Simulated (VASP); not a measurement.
```
CELL_PARAMETERS angstrom
      0.00000     2.87431     2.87431
      2.87431     0.00000     2.87431
      2.87431     2.87431     0.00000
ATOMIC_POSITIONS crystal
  Ge 0.00000 0.00000 0.00000
  Ge 0.25000 0.25000 0.25000
```

Method: PBE GGA, VASP's PBE PAW potentials (set 64) (plane waves; VASP 6.6.1). Numerical set-up: 480 eV cut-off, 10×10×10 Γ-centred mesh, first-order Methfessel-Paxton smearing of 0.10 eV, potentials Ge_d.

Energy and stress use the plane-wave basis of the starting cell.

Task: The ions, cell shape and volume at an external pressure of 20.0 GPa are relaxed. What does this cell relax into?

Result: 
```
CELL_PARAMETERS angstrom
      0.00000     2.68880     2.68880
      2.68880     0.00000     2.68880
      2.68880     2.68880     0.00000
ATOMIC_POSITIONS crystal
  Ge 0.00000 0.00000 0.00000
  Ge 0.25000 0.25000 0.25000
```
Space group Fd-3m (227), at a tolerance of 0.03 Å.

Task: How do energy and volume change from the first to the last step?

Result: The energy (σ→0) changes by +225.0 meV/atom and the volume by -18.1 %, in 6 ionic steps.

```
step  E(σ→0) (eV)  max force (eV/Å)  pressure (GPa)  volume (Å³)
----  -----------  ----------------  --------------  -----------
1         -9.0327             0.000            0.22        47.49
2         -6.1354             0.000           80.32        30.06
3         -8.6398             0.000           18.20        39.36
4         -8.5950             0.000           19.56        38.98
5         -8.5753             0.000           20.10        38.82
6         -8.5828             0.000           19.93        38.88
```

The compound is Ge in the diamond structure. This run relaxes it under an external pressure of 20 GPa, where diamond is only metastable: germanium's stable phase at this pressure is metallic β-tin, which a relaxation from the diamond cell doesn't reach. Symmetry was kept, so distortions that lower it aren't found.
